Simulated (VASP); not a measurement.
A convergence study with VASP on NaBr (space group no. 225 when undisturbed): a few settings are varied, all else stays as given below, so the limit is that of these other settings. One atom is moved off its site, so that forces are finite.

```yaml
crystal:
  lattice:
    - [0.00000, 2.97008, 2.97008]
    - [2.97008, 0.00000, 2.97008]
    - [2.97008, 2.97008, 0.00000]
  atoms:
    - { symbol: Na, position: [0.00842, 0.00842, 0.99158] }
    - { symbol: Br, position: [0.50000, 0.50000, 0.50000] }
```

These are PBE GGA, VASP's PBE PAW potentials (set 64) (plane waves; VASP) values and carry that method's errors. The last row used: 300 eV cut-off, 17×17×17 Γ-centred mesh shifted by (0.5, 0.5, 0.5), Fermi-Dirac smearing of 0.020 eV, potentials Na_pv Br.

Gaps are read on the run's mesh, which can miss a band edge.

| setting | E (eV/atom) | pressure (GPa) | gap on the mesh (eV) | irreducible k-points |
|---|---|---|---|---|
| 2×2×2 mesh | -3.0546 | 1.08 | 5.848 | 3 |
| 3×3×3 mesh | -3.0556 | 1.05 | 5.149 | 10 |
| 4×4×4 mesh | -3.0556 | 1.05 | 4.789 | 20 |
| 5×5×5 mesh | -3.0556 | 1.05 | 4.596 | 39 |
| 6×6×6 mesh | -3.0556 | 1.05 | 4.483 | 63 |
| 7×7×7 mesh | -3.0556 | 1.05 | 4.412 | 100 |
| 8×8×8 mesh | -3.0556 | 1.05 | 4.364 | 144 |
| 9×9×9 mesh | -3.0556 | 1.05 | ___ | 205 |
| 10×10×10 mesh | -3.0556 | 1.05 | ___ | 275 |
| 11×11×11 mesh | -3.0556 | 1.05 | 4.288 | 366 |
| 12×12×12 mesh | -3.0556 | 1.05 | 4.274 | 468 |
| 14×14×14 mesh | -3.0556 | 1.05 | 4.255 | 735 |
| 15×15×15 mesh | -3.0556 | 1.05 | 4.248 | 904 |
| 17×17×17 mesh | -3.0556 | 1.05 | 4.237 | 1305 |

What belongs in the gaps?

- 9×9×9 mesh, gap on the mesh (eV): 4.330
- 10×10×10 mesh, gap on the mesh (eV): 4.306

Left out are rungs that failed or repeat a setting and relaxations that didn't move; long series are thinned to 24 rows.

The structure is a typed NaBr crystal (space group no. 225). The cell was not relaxed at this level, it is distorted from the ideal structure.
